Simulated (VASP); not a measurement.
Level of theory: PBE GGA, VASP's PBE PAW potentials (set 64) (plane waves; VASP).

A VASP calculation is set up with these files.

**POSCAR**
```
Sn(100) slab
1
    4.7061299819     0.0000000000     0.0000000000
    0.0000000000     4.7061299819    -0.0000000000
   -0.0000000000    -0.0000000000    35.3512371343
Sn
12
Direct
  0.2500000000   0.5000000000   0.2411330000
  0.2500000000   0.0000000000   0.2882000000
  0.7500000000   0.0000000000   0.3352660000
  0.7500000000   0.5000000000   0.3823330000
  0.2500000000   0.5000000000   0.4294000000
  0.2500000000   0.0000000000   0.4764670000
  0.7500000000   0.0000000000   0.5235330000
  0.7500000000   0.5000000000   0.5706000000
  0.2500000000   0.5000000000   0.6176670000
  0.2500000000   0.0000000000   0.6647340000
  0.7500000000   0.0000000000   0.7118000000
  0.7500000000   0.5000000000   0.7588670000
```

INCAR:
```
ALGO = Normal
DIPOL = 0.5 0.5 0.5
EDIFF = 1E-5
EDIFFG = -0.03
ENCUT = 400
GGA = PE
IBRION = 2
IDIPOL = 3
ISIF = 2
ISMEAR = 1
LASPH = .TRUE.
LCHARG = .FALSE.
LDIPOL = .TRUE.
LMAXMIX = 4
LREAL = .FALSE.
LWAVE = .TRUE.
NELM = 100
NELMIN = 4
NSW = 50
PREC = Normal
SIGMA = 0.1
SYSTEM = Sn(100) slab
```

KPOINTS:
```
Automatic
0
Gamma
 6 6 1
0 0 0
```

POTCAR, in this order: Sn_d (PBE.64 set). Program: vasp_std.

Unless said otherwise, spin-orbit coupling is left out, though it shifts the bands of the heavy elements here.

### Question
Estimate the energy per atom (σ→0), band gap (on the k-mesh).

### Answer

energy per atom (σ→0): -3.639 eV/atom
band gap (on the k-mesh): none (metal, semimetal or under 0.01 eV)

File OSZICAR:
```
...
DAV:   4    -0.436597123862E+02   -0.39608E-06   -0.56730E-06  1716   0.229E-02
   5 F= -.43659712E+02 E0= -.43662546E+02  d E =-.663253E-03
       N       E                     dE             d eps       ncg     rms          rms(c)
DAV:   1    -0.436591117682E+02    0.60022E-03   -0.29461E-01  3496   0.161E+00    0.104E-01
DAV:   2    -0.436600391240E+02   -0.92736E-03   -0.94004E-03  4516   0.398E-01    0.321E-02
DAV:   3    -0.436600524348E+02   -0.13311E-04   -0.13517E-04  4068   0.507E-02    0.298E-02
DAV:   4    -0.436600529292E+02   -0.49441E-06   -0.45860E-06  1740   0.171E-02
   6 F= -.43660053E+02 E0= -.43662865E+02  d E =-.100380E-02
```

The cell is a thin slab with vacuum, built from Sn (diamond, grey tin, stable below 13 °C): (100) face. It is the unreconstructed 1×1 face: the atoms relax, but the cell is too small for surface atoms to pair into dimers, so their dangling bonds remain.
